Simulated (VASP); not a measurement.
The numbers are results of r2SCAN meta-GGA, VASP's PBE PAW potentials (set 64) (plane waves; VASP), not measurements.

The input files of a VASP run:

INCAR:
```
! general
SYSTEM  = CsSnI3
PREC    = Accurate
ENCUT   = 520
LREAL   = .False.
LASPH   = .True.

! electronic loop
EDIFF   = 1E-6
NELM    = 100
ALGO    = Normal
LMAXMIX = 4
LMIXTAU = .True.

! smearing
ISMEAR  = 0
SIGMA   = 0.05

! functional
METAGGA = R2SCAN

! ions
IBRION  = 2
NSW     = 60
ISIF    = 3
EDIFFG  = -0.02

! output
LWAVE   = .False.
LCHARG  = .False.
```

**KPOINTS**
```
Automatic
0
Gamma
 3 3 3
0 0 0
```

POSCAR:
```
CsSnI3
1.0
  6.2447099506   0.0000000000   0.0000000000
  0.0000000000   6.2447099506   0.0000000000
  0.0000000000   0.0000000000   6.2447099506
Cs Sn I
1 1 3
direct
  0.0000000000   0.0000000000   0.0000000000
  0.5000000000   0.5000000000   0.5000000000
  0.5000000000   0.0000000000   0.5000000000
  0.0000000000   0.5000000000   0.5000000000
  0.5000000000   0.5000000000   0.0000000000
```

POTCAR, in this order: Cs_sv Sn_d I (PBE.64 set). Program: vasp_std.

Output of the run:

**OSZICAR**
```
       N       E                     dE             d eps       ncg     rms          rms(c)
DAV:   1     0.220010278688E+03    0.22001E+03   -0.18560E+04   208   0.155E+03
DAV:   2    -0.922535693545E+02   -0.31226E+03   -0.30748E+03   240   0.303E+02
DAV:   3    -0.135007191163E+03   -0.42754E+02   -0.42432E+02   244   0.122E+02
DAV:   4    -0.136598172994E+03   -0.15910E+01   -0.15889E+01   254   0.277E+01
DAV:   5    -0.136641336373E+03   -0.43163E-01   -0.43159E-01   302   0.449E+00    0.479E+00
DAV:   6    -0.132575099113E+03    0.40662E+01   -0.13079E+00   224   0.118E+01    0.398E+00
DAV:   7    -0.127284396815E+03    0.52907E+01   -0.16845E+00   216   0.721E+00    0.138E+00
DAV:   8    -0.128237109877E+03   -0.95271E+00   -0.49242E-01   218   0.411E+00    0.407E-01
DAV:   9    -0.128821112430E+03   -0.58400E+00   -0.24384E-01   208   0.312E+00    0.521E-01
DAV:  10    -0.128924126613E+03   -0.10301E+00   -0.25634E-01   208   0.469E+00    0.419E-01
DAV:  11    -0.128762873317E+03    0.16125E+00   -0.13012E-01   208   0.331E+00    0.176E-01
DAV:  12    -0.128852340218E+03   -0.89467E-01   -0.11758E-01   208   0.287E+00    0.262E-01
DAV:  13    -0.128843365757E+03    0.89745E-02   -0.93339E-03   216   0.818E-01    0.126E-01
DAV:  14    -0.128879184918E+03   -0.35819E-01   -0.13595E-02   214   0.102E+00    0.542E-02
DAV:  15    -0.128881827698E+03   -0.26428E-02   -0.46739E-03   212   0.626E-01    0.345E-02
DAV:  16    -0.128878922620E+03    0.29051E-02   -0.39109E-03   212   0.557E-01    0.729E-02
DAV:  17    -0.128881894562E+03   -0.29719E-02   -0.12375E-03   212   0.323E-01    0.465E-02
DAV:  18    -0.128882428980E+03   -0.53442E-03   -0.52282E-04   224   0.199E-01    0.298E-02
DAV:  19    -0.128882464185E+03   -0.35205E-04   -0.71982E-05   252   0.651E-02    0.349E-02
DAV:  20    -0.128882458325E+03    0.58601E-05   -0.24701E-05   216   0.469E-02    0.286E-02
DAV:  21    -0.128882446940E+03    0.11385E-04   -0.81268E-05   216   0.973E-02    0.249E-02
DAV:  22    -0.128882474104E+03   -0.27164E-04   -0.36302E-05   216   0.646E-02    0.189E-02
DAV:  23    -0.128882476624E+03   -0.25196E-05   -0.48365E-06   188   0.201E-02    0.836E-03
DAV:  24    -0.128882478927E+03   -0.23035E-05   -0.22319E-06   188   0.145E-02    0.158E-03
DAV:  25    -0.128882480016E+03   -0.10886E-05   -0.90313E-07   136   0.903E-03    0.760E-04
DAV:  26    -0.128882479878E+03    0.13733E-06   -0.51573E-07   136   0.607E-03
   1 F= -.12888248E+03 E0= -.12888248E+03  d E =-.128882E+03
       N       E                     dE             d eps       ncg     rms          rms(c)
DAV:   1    -0.129034742418E+03   -0.15226E+00   -0.34110E+00   242   0.164E+01    0.228E+00
DAV:   2    -0.128925296311E+03    0.10945E+00   -0.19355E-01   230   0.424E+00    0.940E-01
DAV:   3    -0.128893221569E+03    0.32075E-01   -0.99021E-02   266   0.266E+00    0.424E-01
DAV:   4    -0.128893900340E+03   -0.67877E-03   -0.10852E-02   212   0.782E-01    0.236E-01
DAV:   5    -0.128891618609E+03    0.22817E-02   -0.10846E-02   208   0.802E-01    0.133E-01
DAV:   6    -0.128894747017E+03   -0.31284E-02   -0.54232E-03   212   0.577E-01    0.411E-02
DAV:   7    -0.128894861633E+03   -0.11462E-03   -0.38102E-04   210   0.164E-01    0.118E-02
DAV:   8    -0.128894924759E+03   -0.63127E-04   -0.10408E-04   216   0.874E-02    0.103E-02
DAV:   9    -0.128894934167E+03   -0.94075E-05   -0.10453E-05   216   0.261E-02    0.356E-03
DAV:  10    -0.128894933893E+03    0.27348E-06   -0.86117E-06   208   0.249E-02
   2 F= -.12889493E+03 E0= -.12889493E+03  d E =-.124540E-01
       N       E                     dE             d eps       ncg     rms          rms(c)
DAV:   1    -0.128908686892E+03   -0.13753E-01   -0.31962E-01   242   0.512E+00    0.687E-01
DAV:   2    -0.128898642850E+03    0.10044E-01   -0.17770E-02   230   0.129E+00    0.286E-01
DAV:   3    -0.128895608474E+03    0.30344E-02   -0.92494E-03   264   0.819E-01    0.125E-01
DAV:   4    -0.128895762464E+03   -0.15399E-03   -0.99348E-04   214   0.238E-01    0.715E-02
DAV:   5    -0.128895466967E+03    0.29550E-03   -0.98192E-04   210   0.241E-01    0.410E-02
DAV:   6    -0.128895836732E+03   -0.36977E-03   -0.52280E-04   212   0.177E-01    0.125E-02
DAV:   7    -0.128895847090E+03   -0.10357E-04   -0.32029E-05   212   0.475E-02    0.387E-03
DAV:   8    -0.128895851447E+03   -0.43575E-05   -0.10195E-05   216   0.279E-02    0.344E-03
DAV:   9    -0.128895852555E+03   -0.11082E-05   -0.15104E-06   160   0.103E-02    0.118E-03
DAV:  10    -0.128895852403E+03    0.15251E-06   -0.89630E-07   136   0.854E-03
   3 F= -.12889585E+03 E0= -.12889585E+03  d E =-.133725E-01
```

**OUTCAR**
```
------------------------ aborting loop because EDIFF is reached ----------------------------------------
  FORCE on cell =-STRESS in cart. coord.  units (eV):
  Direction    XX          YY          ZZ          XY          YZ          ZX
  --------------------------------------------------------------------------------------
  Total       -0.0245645     -0.0245645     -0.0245645      0.0000000      0.0000000     -0.0000000
  in kB       -0.1667095     -0.1667095     -0.1667095      0.0000000      0.0000000     -0.0000000
  external PRESSURE =      -0.1667095 kB  Pullay stress =       0.0000000 kB
  volume of cell :      236.08
      direct lattice vectors                 reciprocal lattice vectors
     6.180443242 -0.000000000  0.000000000     0.161800693 -0.000000000 -0.000000000
     0.000000000  6.180443242 -0.000000000     0.000000000  0.161800693  0.000000000
     0.000000000 -0.000000000  6.180443242    -0.000000000  0.000000000  0.161800693
 POSITION                                       TOTAL-FORCE (eV/Angst)
 -----------------------------------------------------------------------------------
      0.00000      0.00000      0.00000         0.000000      0.000000      0.000000
      3.09022      3.09022      3.09022        -0.000000     -0.000000      0.000000
      3.09022     -0.00000      3.09022         0.000000      0.000000      0.000000
      0.00000      3.09022      3.09022         0.000000      0.000000      0.000000
      3.09022      3.09022      0.00000         0.000000      0.000000      0.000000
 -----------------------------------------------------------------------------------
    total drift:                                0.000000     -0.000000     -0.000000
  FREE ENERGIE OF THE ION-ELECTRON SYSTEM (eV)
  ---------------------------------------------------
  free  energy   TOTEN  =      -128.8958524030 eV

  energy  without entropy=     -128.8958524030  energy(sigma->0) =     -128.89585240

 reached required accuracy - stopping structural energy minimisation
```
(Selected blocks of OUTCAR.)

CONTCAR:
```
CsSnI3
   1.00000000000000
     6.1804432417972315   -0.0000000000000000    0.0000000000000000
     0.0000000000000000    6.1804432417972315   -0.0000000000000000
     0.0000000000000000   -0.0000000000000000    6.1804432417972315
  Cs              Sn              I
     1     1     3
Direct
     0.0000000000000000    0.0000000000000000    0.0000000000000000
     0.5000000000000000    0.5000000000000000    0.5000000000000000
     0.5000000000000000    0.0000000000000000    0.5000000000000000
     0.0000000000000000    0.5000000000000000    0.5000000000000000
     0.5000000000000000    0.5000000000000000    0.0000000000000000
```

Energy and stress use the plane-wave basis of the starting cell.

The compound is CsSnI3 in the cubic perovskite structure, the ideal cubic form; the compound distorts at low or room temperature. This run relaxes it. Symmetry was kept, so distortions that lower it aren't found. The start is the result of an earlier pass.
